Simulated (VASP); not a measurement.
Input for VASP

### KPOINTS
```
Automatic mesh
0
Gamma
7 7 7
0 0 0
```

POSCAR:
```
LiCl
1
    0.0000000000     2.5700000000     2.5700000000
    2.5700000000     0.0000000000     2.5700000000
    2.5700000000     2.5700000000     0.0000000000
Li Cl
1 1
Direct
  0.0000000000   0.0000000000   0.0000000000
  0.5000000000   0.5000000000   0.5000000000
```

INCAR:
```
SYSTEM = LiCl
PREC = Accurate
ENCUT = 520
EDIFF = 1E-6
NELM = 100
ALGO = Normal
LREAL = .FALSE.
LASPH = .TRUE.
ISMEAR = 0
SIGMA = 0.05
LWAVE = .FALSE.
LCHARG = .FALSE.
ISIF = 2
METAGGA = R2SCAN
LEPSILON = .TRUE.
```

POTCAR, in this order: Li_sv Cl (PBE.64 set). Program: vasp_std.

Task: This run stops with an error. Which settings in the input cause it, and how is it fixed?

Result: The cause: LEPSILON was set with a meta-GGA. VASP stops with an error: You have switched on METAGGA and linear-response routines. This combination is currently not supported. If you have selected LEPSILON=.TRUE., you can try using LCALCEPS=.TRUE. instead. In all other cases, VASP will stop. SOOO sorry... ----> I REFUSE TO CONTINUE WITH THIS SICK JOB ... BYE!!! <---- To mend it, use a GGA with LEPSILON, or finite fields (LCALCEPS) with the meta-GGA. The plain static run on this cell (PBE GGA, plane waves, VASP's PBE PAW potentials (set 64)) converges, and its OSZICAR ends with
```
   1 F= -.73861183E+01 E0= -.73861183E+01  d E =-.319383E-21
```

The compound is LiCl in the rock salt structure. The cell was not relaxed at this level.
